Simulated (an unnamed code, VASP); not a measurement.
# Cross-check of MoS2 (2H-MoS2 bilayer, AA) between VASP and the unnamed code

Wanted: the spread between two codes on one cell, functional and k mesh. The cell is taken from a series of runs on this material, whose earlier steps may have relaxed, scaled, displaced or heated it; both programs get it as it stands.

Method: plane waves, with VASP 6.6.1 beside it; r2SCAN with D4, in the unnamed code.

## Step 1: Set-up

The cell holds 6 atoms: 4 S and 2 Mo. Cell: a = 3.173 Å, b = 3.173 Å, c = 27.942 Å, α = 90.0°, β = 90.0°, γ = 120.0°. Vacuum lies along c.

## Step 2: VASP: single point, r2SCAN with D4

With cell and atoms fixed, the geometry can't cause a difference; cores, projectors, grids and the points listed under the comparison can.

Lines of VASP's logs that name or quote its potential files are left out.

INCAR

```
SYSTEM = MoS2
PREC = Accurate
ENCUT = 440
EDIFF = 1E-06
NELM = 300
ISMEAR = -1
SIGMA = 0.05
LREAL = .FALSE.
ALGO = Normal
METAGGA = R2SCAN
IVDW = 13
VDW_S6 = 1
VDW_S8 = 0.6018749
VDW_A1 = 0.51559235
VDW_A2 = 5.77342911
LASPH = .TRUE.
NBANDS = 32
LORBIT = 11
LWAVE = .FALSE.
LCHARG = .FALSE.
ISIF = 2
LDIPOL = .TRUE.
IDIPOL = 3
DIPOL = 0.5 0.5 0.5
LVHAR = .TRUE.
GGA_COMPAT = .FALSE.
EFERMI = MIDGAP
NELMDL = -8
LMIXTAU = .TRUE.
KPAR = 2
AMIX = 0.1
BMIX = 1E-04
```

POSCAR

```
MoS2
1.0
    3.1734490383      0.0000000000      0.0000000000
   -1.5867245192      2.7482874848      0.0000000000
    0.0000000000      0.0000000000     27.9421080056
S Mo
4 2
Direct
    0.3333333333      0.6666666667      0.3220945248
    0.3333333333      0.6666666667      0.4333167586
    0.3333333333      0.6666666667      0.5666832414
    0.3333333333      0.6666666667      0.6779054752
    0.0000000000      0.0000000000      0.3777136784
    0.0000000000      0.0000000000      0.6222863216
```

KPOINTS

```
Automatic mesh
0
Gamma
18 18 1
0 0 0
```

The projector-augmented-wave data sets are S and Mo_sv (PBE family, release 64).

On the command line:

```bash
mpirun -np 2 vasp_std
```

Numbers of over 12 decimals in the logs are rounded to 6 here.

The log of the run:

```text
[banner, memory and clock lines left out]
running    2 mpi-ranks, on    1 nodes
 distrk:  each k-point on    1 cores,    2 groups
 distr:  one band on    1 cores,    1 groups

 POSCAR found type information on POSCAR S Mo
 POSCAR found :  2 types and       6 ions
|                                                                             |
|               ----> ADVICE to this user running VASP <----                  |
|                                                                             |
|     You enforced a specific xc type in the INCAR file but a different       |
|     [... a line on the potential file left out ...]
|     I HOPE YOU KNOW WHAT YOU ARE DOING!                                     |
|                                                                             |

 LDA part: xc-table for (None), standard interpolation
 POSCAR, INCAR and KPOINTS ok, starting setup
 FFT: planning ... GRIDC
 FFT: planning ... GRID_SOFT
 FFT: planning ... GRID
 WAVECAR not read
 entering main loop
       N       E                     dE             d eps       ncg     rms          rms(c)
DAV:   1     0.346065942497E+03    0.34607E+03   -0.26315E+04  3040   0.122E+03
DAV:   2    -0.806434726995E+02   -0.42671E+03   -0.41868E+03  3072   0.317E+02
DAV:   3    -0.108511849759E+03   -0.27868E+02   -0.27553E+02  2960   0.754E+01
DAV:   4    -0.109342506678E+03   -0.83066E+00   -0.82704E+00  3120   0.129E+01
DAV:   5    -0.109362585401E+03   -0.20079E-01   -0.20047E-01  2928   0.199E+00
DAV:   6    -0.109363562760E+03   -0.97736E-03   -0.97700E-03  3192   0.395E-01
DAV:   7    -0.109363594121E+03   -0.31362E-04   -0.31360E-04  3064   0.644E-02
DAV:   8    -0.109363594999E+03   -0.87742E-06   -0.87740E-06  2432   0.930E-03    0.384E+01
DAV:   9    -0.957820633673E+02    0.13582E+02   -0.28568E+00  2816   0.124E+01    0.281E+01
DAV:  10    -0.899970982391E+02    0.57850E+01   -0.82570E+00  2864   0.191E+01    0.135E+01
DAV:  11    -0.891451366265E+02    0.85196E+00   -0.24235E+00  2672   0.797E+00    0.451E+00
DAV:  12    -0.899116375232E+02   -0.76650E+00   -0.50564E-01  2968   0.400E+00    0.391E+00
DAV:  13    -0.901217356106E+02   -0.21010E+00   -0.11680E-01  2800   0.212E+00    0.246E+00
DAV:  14    -0.899508814704E+02    0.17085E+00   -0.55762E-01  2656   0.402E+00    0.189E+00
DAV:  15    -0.899958242961E+02   -0.44943E-01   -0.68106E-02  2816   0.134E+00    0.728E-01
DAV:  17    -0.900014544243E+02   -0.65342E-03   -0.12970E-02  2488   0.769E-01    0.464E-01
DAV:  18    -0.900040057208E+02   -0.25513E-02   -0.43803E-03  2536   0.405E-01    0.217E-01
DAV:  19    -0.900038896111E+02    0.11611E-03   -0.52579E-04  2960   0.148E-01    0.209E-01
DAV:  20    -0.900039026467E+02   -0.13036E-04   -0.21868E-05  2632   0.250E-02    0.202E-01
DAV:  21    -0.900039330394E+02   -0.30393E-04   -0.72642E-06  2648   0.199E-02    0.176E-01
DAV:  22    -0.900039964434E+02   -0.63404E-04   -0.76274E-05  2496   0.589E-02    0.757E-02
DAV:  23    -0.900040012534E+02   -0.48100E-05   -0.55662E-06  2552   0.147E-02    0.546E-02
DAV:  24    -0.900040044332E+02   -0.31798E-05   -0.13998E-06  1664   0.979E-03    0.351E-02
DAV:  25    -0.900040053079E+02   -0.87469E-06   -0.52479E-06  2216   0.175E-02
   1 F= -.90738238E+02 E0= -.90738238E+02  d E =-.144897E-07
```

Parts of OUTCAR (step 2):

```text
ion  position               nearest neighbor table
   1  0.333  0.667  0.322-   5 2.40   5 2.40   5 2.40
   2  0.333  0.667  0.433-   5 2.40   5 2.40   5 2.40
   3  0.333  0.667  0.567-   6 2.40   6 2.40   6 2.40
   4  0.333  0.667  0.678-   6 2.40   6 2.40   6 2.40
   5  0.000  0.000  0.378-   2 2.40   2 2.40   2 2.40   1 2.40   1 2.40   1 2.40
   6  0.000  0.000  0.622-   3 2.40   3 2.40   3 2.40   4 2.40   4 2.40   4 2.40

  LATTYP: Found a hexagonal cell.
 ALAT       =     3.1734490383
 C/A-ratio  =     8.8049650927

 Subroutine GETGRP returns: Found 12 space group operations
 (whereof 12 operations were pure point group operations)

The static configuration has the point symmetry D_3h.

 Found     37 irreducible k-points:

   k-points           NKPTS =     37   k-points in BZ     NKDIM =     37   number of bands    NBANDS=     32

   dimension x,y,z NGX =    24 NGY =   24 NGZ =  192
   dimension x,y,z NGXF=    48 NGYF=   48 NGZF=  384

   ENCUT  =  440.0 eV  32.34 Ry    5.69 a.u.   5.43  5.43 47.79*2*pi/ulx,y,z

   NELECT =      52.0000    total number of electrons

 k-points in reciprocal lattice and weights: Automatic mesh
   0.00000000  0.00000000  0.00000000       0.003
   0.05555556  0.00000000  0.00000000       0.019
   0.11111111  0.00000000  0.00000000       0.019
   0.16666667  0.00000000  0.00000000       0.019
   0.22222222  0.00000000  0.00000000       0.019
   0.27777778  0.00000000  0.00000000       0.019
   0.33333333  0.00000000  0.00000000       0.019
   0.38888889  0.00000000  0.00000000       0.019
   0.44444444  0.00000000  0.00000000       0.019
[...]
0.33333333  0.27777778  0.00000000       0.037
   0.33333333  0.33333333  0.00000000       0.006

 dipolmoment           0.000000      0.000000     -0.000000 electrons x Angstroem

 average (electrostatic) potential at core
       1 -94.6579       2 -94.6571       3 -94.6571       4 -94.6579       5 -87.2481
       6 -87.2481

 E-fermi :   0.5243

 k-point     1 :       0.0000    0.0000    0.0000
  band No.  band energies     occupation
    ...
     22      -2.1305      2.00000
     23      -2.1305      2.00000
     24      -2.0975      2.00000
     25      -0.6201      2.00000
     26      -0.2293      2.00000
     27       2.4613      0.00000
     28       2.4613      0.00000
     29       2.4844      0.00000
     30       2.4844      0.00000
     31       2.7144      0.00000
    ...

 k-point     2 :       0.0556    0.0000    0.0000
  band No.  band energies     occupation
    ...
     22      -2.2091      2.00000
     23      -1.9952      2.00000
     24      -1.7474      2.00000
     25      -0.6344      2.00000
     26      -0.2652      2.00000
     27       2.3940      0.00000
     28       2.4277      0.00000
     29       2.5485      0.00000
     30       2.5692      0.00000
     31       2.5827      0.00000
    ...

 k-point     3 :       0.1111    0.0000    0.0000
  band No.  band energies     occupation
    ...
     22      -2.4187      2.00000
     23      -1.8396      2.00000
     24      -1.5242      2.00000
     25      -0.6982      2.00000
     26      -0.3926      2.00000
     27       2.2076      0.00000
     28       2.3105      0.00000
     29       2.3129      0.00000
     30       2.4212      0.00000
     31       2.5041      0.00000
    ...

  DFT-D4 for vdW energy calculation

  Edisp (eV):   -0.73423

  Total      -0.02035    -0.02035    -0.08422     0.00000    -0.00000     0.00000
  in kB      -0.13377    -0.13377    -0.55373     0.00000    -0.00000     0.00000
  external pressure =       -0.27 kB  Pullay stress =        0.00 kB

  energy-cutoff  :      440.00
  volume of cell :      243.70
      direct lattice vectors                 reciprocal lattice vectors
     3.173449038  0.000000000  0.000000000     0.315114561  0.181931477  0.000000000
    -1.586724519  2.748287485  0.000000000     0.000000000  0.363862953  0.000000000
     0.000000000  0.000000000 27.942108006     0.000000000  0.000000000  0.035788281

 POSITION                                       TOTAL-FORCE (eV/Angst)
 -----------------------------------------------------------------------------------
     -0.00000      1.83219      9.00000        -0.000000      0.000000     -0.000912
     -0.00000      1.83219     12.10778        -0.000000      0.000000     -0.001286
     -0.00000      1.83219     15.83432        -0.000000      0.000000      0.001286
     -0.00000      1.83219     18.94211        -0.000000      0.000000      0.000912
      0.00000      0.00000     10.55412         0.000000     -0.000000     -0.001996
      0.00000      0.00000     17.38799         0.000000     -0.000000      0.001996
 -----------------------------------------------------------------------------------
    total drift:                                0.000000     -0.000000     -0.000000

  FREE ENERGIE OF THE ION-ELECTRON SYSTEM (eV)
  ---------------------------------------------------
  free  energy   TOTEN  =       -90.7382380575 eV

  energy  without entropy=      -90.7382380430  energy(sigma->0) =      -90.73823805

 vacuum level on the upper side and lower side of the slab         5.639         5.639

 total charge
# of ion       s       p       d       tot
------------------------------------------
    1        1.354   2.370   0.000   3.724
    2        1.355   2.370   0.000   3.725
    3        1.355   2.370   0.000   3.725
    4        1.354   2.370   0.000   3.724
    5        2.285   6.224   3.913  12.421
    6        2.285   6.224   3.913  12.421
--------------------------------------------------
tot          9.989  21.926   7.825  39.740

[... 3 further parts left out ...]
```

This run has no spin polarisation, so a moment on Mo, if there is one, isn't seen.

(Continued in part 2 of 2.)

[Lines on the potential files, build, host, timing and source positions are cut from VASP's logs without a mark.]

[Logs are printed without paths, hosts, clocks, repeated set-up lines and the standing remarks that a program may print on its own settings, such as how far it seeks lower states.]

[Hosts, paths, dates, database ids (printed as entryN), source tags and the programs' standing remarks are cut or masked in the printed files.]

[VASP runs that did not converge can be left out without a line of their own.]
